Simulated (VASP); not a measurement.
VASP runs on ZrN (rock salt) share one base input (PBE GGA, plane waves, VASP's PBE PAW potentials (set 64)) and change the settings named in each case.

INCAR:
```
SYSTEM = ZrN
PREC = Accurate
ENCUT = 520
EDIFF = 1E-6
NELM = 100
ALGO = Normal
LREAL = .FALSE.
LASPH = .TRUE.
ISMEAR = 1
SIGMA = 0.1
GGA = PE
LMAXMIX = 4
LWAVE = .FALSE.
LCHARG = .FALSE.
ISIF = 2
```

**KPOINTS**
```
Regular mesh
0
G
12 12 12
0 0 0
```

POSCAR:
```
ZrN
3.2433870
  0.0000000000   0.6868020992   0.7268444993
  0.7030604118   0.0000000000   0.7268444993
  0.7030604118   0.6868020992   0.0000000000
Zr N
1 1
direct
  0.0000000000   0.0000000000   0.0000000000
  0.4870510000   0.5129490000   0.5129490000
```

POTCAR, in this order: Zr_sv N (PBE.64 set). Program: vasp_std.

```
change                                E(σ→0) (eV/atom)  pressure (GPa)  −TS (eV)  irreducible k-points
------------------------------------  ----------------  --------------  --------  --------------------
base run                                      -10.1488            5.24    0.0002                   280
KPOINTS 2×2×2 Monkhorst-Pack mesh             -10.0593            6.58   -0.0065                     4
KPOINTS 8×8×8 Monkhorst-Pack mesh             -10.1483            5.23    0.0001                   256
KPOINTS 11×11×11 Monkhorst-Pack mesh                 ?               ?         ?                   216
```

Task: What belongs in the gaps?

Result: 
- KPOINTS 11×11×11 Monkhorst-Pack mesh, E(σ→0) (eV/atom): -10.1453
- KPOINTS 11×11×11 Monkhorst-Pack mesh, pressure (GPa): 5.29
- KPOINTS 11×11×11 Monkhorst-Pack mesh, −TS (eV): 0.0004

Left out are runs that ran out of time, are held back, or changed the cell or the kind of run, fixed moments of cells without a moment, rows past the twelfth, gaps on odd meshes, pressures of charged cells and columns that move by less than the noise.

The compound is ZrN in the rock salt structure. The cell was not relaxed at this level, it is distorted from the ideal structure. The electron count is odd and the run is not spin-polarised, which forces a metal.
